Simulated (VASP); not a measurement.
Method: PBE GGA, VASP's PBE PAW potentials (set 64) (plane waves; VASP 6.6.1).

The input files of a VASP run:

### POSCAR
```
NbAs
1
   -1.7364083707     1.7364083707     5.8711974754
    1.7364083707    -1.7364083707     5.8711974754
    1.7364083707     1.7364083707    -5.8711974754
Nb As
2 2
Direct
  0.7489261798   0.7489261798   0.0000000000
  0.4989261798   0.9989261798   0.5000000000
  0.1670738202   0.1670738202   0.0000000000
  0.9170738202   0.4170738202   0.5000000000
```

### KPOINTS
```
K-points
0
gamma
8 8 8
0 0 0
```

**INCAR**
```
SYSTEM = NbAs
PREC = Accurate
ENCUT = 400
EDIFF = 1E-6
NELM = 100
ALGO = Normal
LREAL = .FALSE.
LASPH = .TRUE.
ISMEAR = 0
SIGMA = 0.05
GGA = PE
LMAXMIX = 4
LWAVE = .FALSE.
LCHARG = .TRUE.
```

POTCAR, in this order: Nb_sv As (PBE.64 set). Program: vasp_std.

Problem. What will the output report for the number of irreducible k-points (NKPTS), largest plane-wave count, number of space-group operations, FFT grid (NGX, NGY, NGZ)?

Solution. 
```
Item                                           Value
--------------------------------------  ------------
number of irreducible k-points (NKPTS)            59
largest plane-wave count                        1300
number of space-group operations                   8
FFT grid (NGX, NGY, NGZ)                42 × 42 × 42
```

The structure is the NbAs type (I4_1md), which is named after this compound and is its known phase. It was relaxed first.
